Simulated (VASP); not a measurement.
Computed with rev-vdW-DF2, VASP's PBE PAW potentials (set 64) (plane waves; VASP 6.6.1).

The input files of a VASP run:

INCAR:
```
SYSTEM=Sr
PREC=Accurate; ENCUT=520; LREAL=.False.
LASPH=.True.
EDIFF=1E-7; NELM=100; ALGO=Normal
LMAXMIX=4
ISMEAR=-5
GGA=MK; LUSE_VDW=.True.; AGGAC=0.0
PARAM1=0.1234568; PARAM2=0.7114; ZAB_VDW=-1.8867
ISIF=2
LWAVE=.False.; LCHARG=.True.; LORBIT=11
NEDOS=601
```

File POSCAR:
```
Sr
5.9262390
  0.0000000000   0.5000000409   0.5000000409
  0.5000000409   0.0000000000   0.5000000409
  0.5000000409   0.5000000409   0.0000000000
Sr
1
direct
  1.0000000000   0.0000000000   1.0000000000
```

### KPOINTS
```
Automatic mesh
0
Gamma
9 9 9
0 0 0
```

POTCAR, in this order: Sr_sv (PBE.64 set). Program: vasp_std.

What VASP printed:

### OUTCAR
```
 ion  position               nearest neighbor table
   1  0.000  0.000  0.000-
  LATTYP: Found a face centered cubic cell.
 ALAT       =     5.9262394848
 Subroutine PRICEL returns:
 Original cell was already a primitive cell.
 Subroutine GETGRP returns: Found 48 space group operations
The static configuration has the point symmetry O_h .
The dynamic configuration has the point symmetry O_h .
 Subroutine INISYM returns: Found 48 space group operations
 Subroutine IBZKPT returns following result:
 Found     35 irreducible k-points:

 Following reciprocal coordinates:
            Coordinates               Weight
  0.000000  0.000000  0.000000      1.000000
  0.111111  0.000000  0.000000      8.000000
  0.222222  0.000000  0.000000      8.000000
  0.333333  0.000000  0.000000      8.000000
  0.444444  0.000000  0.000000      8.000000
  0.111111  0.111111  0.000000      6.000000
  0.222222  0.111111  0.000000     24.000000
  0.333333  0.111111  0.000000     24.000000
  0.444444  0.111111  0.000000     24.000000
 -0.444444  0.111111  0.000000     24.000000
 -0.333333  0.111111  0.000000     24.000000
 -0.222222  0.111111  0.000000     24.000000
 -0.111111  0.111111  0.000000     12.000000
  0.222222  0.222222  0.000000      6.000000
  0.333333  0.222222  0.000000     24.000000
  0.444444  0.222222  0.000000     24.000000
 -0.444444  0.222222  0.000000     24.000000
 -0.333333  0.222222  0.000000     24.000000
 -0.222222  0.222222  0.000000     12.000000
  0.333333  0.333333  0.000000      6.000000
  0.444444  0.333333  0.000000     24.000000
 -0.444444  0.333333  0.000000     24.000000
 -0.333333  0.333333  0.000000     12.000000
  0.444444  0.444444  0.000000      6.000000
 -0.444444  0.444444  0.000000     12.000000
...
```

### OSZICAR
```
       N       E                     dE             d eps       ncg     rms          rms(c)
DAV:   1     0.407627123797E+02    0.40763E+02   -0.49866E+03   630   0.973E+02
DAV:   2     0.201528474333E+01   -0.38747E+02   -0.38497E+02   703   0.171E+02
DAV:   3     0.456618221778E+00   -0.15587E+01   -0.15556E+01   936   0.284E+01
DAV:   4     0.397191645918E+00   -0.59427E-01   -0.59389E-01   896   0.520E+00
DAV:   5     0.396200340438E+00   -0.99131E-03   -0.99106E-03  1023   0.484E-01    0.121E+01
DAV:   6     0.397427273831E+00    0.12269E-02   -0.53235E-03   754   0.935E-01    0.685E+00
DAV:   7     0.397608151435E+00    0.18088E-03   -0.91929E-03   683   0.120E+00    0.251E-01
DAV:   8     0.397489770609E+00   -0.11838E-03   -0.16494E-03   978   0.251E-01    0.105E-01
DAV:   9     0.397470150345E+00   -0.19620E-04   -0.24128E-05   846   0.463E-02    0.342E-02
DAV:  10     0.397448077919E+00   -0.22072E-04   -0.23007E-05   678   0.424E-02    0.186E-02
DAV:  11     0.397448053631E+00   -0.24288E-07   -0.53406E-07  1000   0.570E-03
   1 F= 0.39744805E+00 E0= 0.39744805E+00  d E =0.000000E+00
```

OUTCAR:
```
------------------------ aborting loop because EDIFF is reached ----------------------------------------
  FORCE on cell =-STRESS in cart. coord.  units (eV):
  Direction    XX          YY          ZZ          XY          YZ          ZX
  --------------------------------------------------------------------------------------
  Total        0.0164138      0.0164138      0.0164138     -0.0000000     -0.0000000      0.0000000
  in kB        0.5054094      0.5054094      0.5054094     -0.0000000     -0.0000000      0.0000000
  external PRESSURE =       0.5054094 kB  Pullay stress =       0.0000000 kB
  volume of cell :       52.03
      direct lattice vectors                 reciprocal lattice vectors
     0.000000000  2.963119742  2.963119742    -0.168741071  0.168741071  0.168741071
     2.963119742  0.000000000  2.963119742     0.168741071 -0.168741071  0.168741071
     2.963119742  2.963119742  0.000000000     0.168741071  0.168741071 -0.168741071
 POSITION                                       TOTAL-FORCE (eV/Angst)
 -----------------------------------------------------------------------------------
      0.00000      0.00000      0.00000         0.000000      0.000000      0.000000
 -----------------------------------------------------------------------------------
    total drift:                                0.000000      0.000000     -0.000000
  FREE ENERGIE OF THE ION-ELECTRON SYSTEM (eV)
  ---------------------------------------------------
  free  energy   TOTEN  =         0.3974480536 eV

  energy  without entropy=        0.3974480536  energy(sigma->0) =        0.39744805

 total charge

# of ion       s       p       d       tot
------------------------------------------
    1        2.068   5.678   0.148   7.894
```
(Selected blocks of OUTCAR.)

File OUTCAR:
```
 val. band max:        1.6339466916   @ k =  -0.3333   0.4444   0.2222

 cond. band min:       1.7749801496   @ k =  -0.4444   0.2222   0.0000


 Fermi energy:         1.6900854976

 k-point     1 :       0.0000    0.0000    0.0000
  band No.  band energies     occupation
      1     -34.7897      2.00000
      2     -16.6679      2.00000
      3     -16.6679      2.00000
      4     -16.6679      2.00000
      5      -2.0282      2.00000
      6       4.0737      0.00000
      7       4.0737      0.00000
      8       4.0737      0.00000
      9       5.6149      0.00000

 k-point     2 :       0.1111    0.0000    0.0000
  band No.  band energies     occupation
      1     -34.7876      2.00000
      2     -16.6969      2.00000
      3     -16.6717      2.00000
      4     -16.6717      2.00000
      5      -1.8189      2.00000
      6       3.7696      0.00000
      7       4.1673      0.00000
      8       4.1673      0.00000
      9       5.4949      0.00000

 k-point     3 :       0.2222    0.0000    0.0000
  band No.  band energies     occupation
      1     -34.7822      2.00000
      2     -16.7692      2.00000
      3     -16.6814      2.00000
      4     -16.6814      2.00000
      5      -1.2310      2.00000
      6       3.1423      0.00000
      7       4.2556      0.00000
      8       4.2556      0.00000
      9       5.4804      0.00000

 k-point     4 :       0.3333    0.0000    0.0000
  band No.  band energies     occupation
      1     -34.7760      2.00000
      2     -16.8496      2.00000
      3     -16.6923      2.00000
      4     -16.6923      2.00000
      5      -0.3952      2.00000
      6       2.5070      0.00000
      7       4.0906      0.00000
      8       4.0906      0.00000
      9       5.9863      0.00000

 k-point     5 :       0.4444    0.0000    0.0000
  band No.  band energies     occupation
      1     -34.7720      2.00000
      2     -16.9011      2.00000
      3     -16.6995      2.00000
...
```

The compound is Sr in the fcc structure. It was relaxed first, which changed the volume by -7 %. Fcc Sr is a metal: the gap between the printed band edges is an artefact of the 9 × 9 × 9 mesh, which misses the k-points where the bands cross the Fermi level.
